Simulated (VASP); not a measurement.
VASP 6.6.1 run: NbAgO₃

INCAR

```
ISYM = 1
LREAL = .FALSE.
ISIF = 2
METAGGA = R2SCAN
NSW = 0
PREC = Accurate
IBRION = -1
ISMEAR = 0
ENCUT = 200
SIGMA = 0.01
NBANDS = 29
LCHARG = .FALSE.
LASPH = .TRUE.
ALGO = Normal
EDIFF = 1E-7
LWAVE = .FALSE.
NELM = 120
```

KPOINTS

```
KPOINTS created by Atomic Simulation Environment
0
Gamma
6 6 6
0 0 0
```

POSCAR

```
Ag Nb O
 1.0000000000000000
     3.9614587813000002    0.0099036470000000    0.0000000000000000
     0.0099036470000000    3.9614587813000002    0.0000000000000000
     0.0000000000000000    0.0000000000000000    3.9614587813000002
 Ag  Nb  O
   1   1   3
Cartesian
  0.0000000000000000  0.0000000000000000  0.0000000000000000
  1.9856812141500000  1.9856812141500000  1.9807293906500001
  1.9856812141500000  1.9856812141500000  0.0000000000000000
  1.9807293906500001  0.0049518235000000  1.9807293906500001
  0.0049518235000000  1.9807293906500001  1.9807293906500001
```

The recommended PBE PAW datasets give the neutral cell 42 valence electrons.

Command

```
mpirun -np 1 vasp_std
```

**Question.** Predict the outcome of this run.

**Answer.** It converged. Results: gap between bands v and c on the k mesh 1.71 eV; least direct gap on the k mesh 1.88 eV; pressure -177.3 GPa. Band v is the last that the valence electrons fill when counted band by band, and c is the next.

OSZICAR

```
N       E                     dE             d eps       ncg     rms          rms(c)
DAV:   1     0.112183245782E+03    0.11218E+03   -0.14313E+04  3546   0.724E+02
DAV:   2    -0.858773543594E+02   -0.19806E+03   -0.19241E+03  3473   0.262E+02
DAV:   3    -0.979318769936E+02   -0.12055E+02   -0.11977E+02  5006   0.559E+01
DAV:   4    -0.980954060037E+02   -0.16353E+00   -0.16328E+00  3738   0.548E+00
DAV:   5    -0.980982079484E+02   -0.28019E-02   -0.28014E-02  4147   0.646E-01    0.202E+01
DAV:   6    -0.758024770755E+02    0.22296E+02   -0.12428E+01  4224   0.319E+01    0.983E+00
DAV:   7    -0.763034437798E+02   -0.50097E+00   -0.15366E+00  3887   0.924E+00    0.461E+00
DAV:   8    -0.764361472795E+02   -0.13270E+00   -0.21743E-01  3243   0.303E+00    0.164E+00
DAV:   9    -0.764536771558E+02   -0.17530E-01   -0.39765E-02  4217   0.161E+00    0.493E-01
DAV:  10    -0.764543278111E+02   -0.65066E-03   -0.12796E-02  3497   0.114E+00    0.131E-01
DAV:  11    -0.764540790707E+02    0.24874E-03   -0.18987E-03  3436   0.400E-01    0.368E-02
DAV:  12    -0.764540647186E+02    0.14352E-04   -0.23168E-04  3837   0.137E-01    0.150E-02
DAV:  13    -0.764540667382E+02   -0.20196E-05   -0.21111E-05  3587   0.330E-02    0.236E-03
DAV:  14    -0.764540665008E+02    0.23740E-06   -0.98288E-07  3994   0.924E-03    0.122E-03
DAV:  15    -0.764540664036E+02    0.97131E-07   -0.17021E-07  2695   0.374E-03
   1 F= -.76454066E+02 E0= -.76454066E+02  d E =-.584063E-99
```

These settings aren't sound, so the numbers aren't properties of the crystal.

On sound settings r²SCAN gives a gap of 1.77 eV on its mesh and a pressure of -0.1 GPa for the intended cell.
